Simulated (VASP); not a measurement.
Computed with PBEsol GGA, VASP's PBE PAW potentials (set 64) (plane waves; VASP 6.6.1).

Input for VASP

### POSCAR
```
Cu
1
    2.3577118694    -0.0000000000    -0.0000000000
   -0.0000000000     2.3577118694    -0.0000000000
    0.0000000000     0.0000000000     2.3577118694
Cu
1
Direct
  0.0000000000   0.0000000000   0.0000000000
```

KPOINTS:
```
k-points along high-symmetry lines
15
Line-mode
Reciprocal
  0.000000   0.000000   0.000000 ! GAMMA
  0.000000   0.500000   0.000000 ! X

  0.000000   0.500000   0.000000 ! X
  0.500000   0.500000   0.000000 ! M

  0.500000   0.500000   0.000000 ! M
  0.000000   0.000000   0.000000 ! GAMMA

  0.000000   0.000000   0.000000 ! GAMMA
  0.500000   0.500000   0.500000 ! R

  0.500000   0.500000   0.500000 ! R
  0.000000   0.500000   0.000000 ! X

  0.500000   0.500000   0.500000 ! R
  0.500000   0.500000   0.000000 ! M
```

### INCAR
```
# general
SYSTEM  = Cu
PREC    = Accurate
ENCUT   = 400   # plane-wave cut-off (eV)
LREAL   = .FALSE.
LASPH   = .TRUE.   # aspherical one-centre terms
ICHARG  = 11   # fixed density

# electronic loop
EDIFF   = 1E-7   # SCF stop (eV)
NELM    = 100   # most electronic steps
ALGO    = Normal   # blocked Davidson
LMAXMIX = 4

# smearing
ISMEAR  = 0   # Gaussian
SIGMA   = 0.05   # width (eV)

# functional
GGA     = PS   # PBEsol

# output
LWAVE   = .FALSE.
LCHARG  = .FALSE.
LORBIT  = 11
```

POTCAR, in this order: Cu (PBE.64 set). Program: vasp_std. Read from the step before: CHGCAR.

Output of the run:

**OSZICAR**
```
       N       E                     dE             d eps       ncg     rms          rms(c)
DAV:   1     0.328990626704E+02    0.32899E+02   -0.49423E+03  1677   0.169E+03
DAV:   2    -0.379118861516E+01   -0.36690E+02   -0.34557E+02  1644   0.185E+02
DAV:   3    -0.418868052849E+01   -0.39749E+00   -0.39707E+00  2062   0.268E+01
DAV:   4    -0.419117031275E+01   -0.24898E-02   -0.24896E-02  2071   0.185E+00
DAV:   5    -0.419120581350E+01   -0.35501E-04   -0.35500E-04  1902   0.160E-01
DAV:   6    -0.419120670547E+01   -0.89197E-06   -0.89194E-06  1958   0.248E-02
DAV:   7    -0.419120672751E+01   -0.22038E-07   -0.22088E-07  1736   0.323E-03
   1 F= -.41912067E+01 E0= -.41912067E+01  d E =-.906733E-12
```

**OUTCAR**
```
 val. band max:        6.3161832914   @ k =   0.1786   0.5000   0.0000

 cond. band min:       6.7956659743   @ k =   0.1429   0.5000   0.1429



 k-point     1 :       0.0000    0.0000    0.0000
  band No.  band energies     occupation
      1      -2.4026      2.00000
      2       1.9934      2.00000
      3       1.9934      2.00000
      4       4.7277      2.00000
      5       4.7277      2.00000
      6       4.7277      2.00000
      7      24.1956      0.00000
      8      24.1956      0.00000
      9      24.1956      0.00000

 k-point     2 :       0.0000    0.0357    0.0000
  band No.  band energies     occupation
      1      -2.3663      2.00000
      2       1.9977      2.00000
      3       2.0075      2.00000
      4       4.7163      2.00000
      5       4.7163      2.00000
      6       4.7286      2.00000
      7      23.5549      0.00000
      8      24.2431      0.00000
      9      24.2431      0.00000

 k-point     3 :       0.0000    0.0714    0.0000
  band No.  band energies     occupation
      1      -2.2577      2.00000
      2       2.0103      2.00000
      3       2.0495      2.00000
      4       4.6828      2.00000
      5       4.6828      2.00000
      6       4.7313      2.00000
      7      22.2401      0.00000
      8      24.3849      0.00000
      9      24.3849      0.00000

 k-point     4 :       0.0000    0.1071    0.0000
  band No.  band energies     occupation
      1      -2.0784      2.00000
      2       2.0307      2.00000
      3       2.1185      2.00000
      4       4.6292      2.00000
      5       4.6292      2.00000
      6       4.7357      2.00000
      7      20.7544      0.00000
      8      24.6190      0.00000
      9      24.6191      0.00000

 k-point     5 :       0.0000    0.1429    0.0000
  band No.  band energies     occupation
      1      -1.8311      2.00000
      2       2.0580      2.00000
      3       2.2135      2.00000
      4       4.5593      2.00000
...
```

The density is held fixed in this step, so its total energy and stress have no physical meaning. The printed band edges don't show a gap: this is a metal, with 11 valence electrons per cell and so a partly filled band. They lie apart only because the bands are sampled at separate points along the path.

The structure was generated: Cu was put into the simple-cubic type (Pm-3m), which need not be its known phase. It was relaxed first.
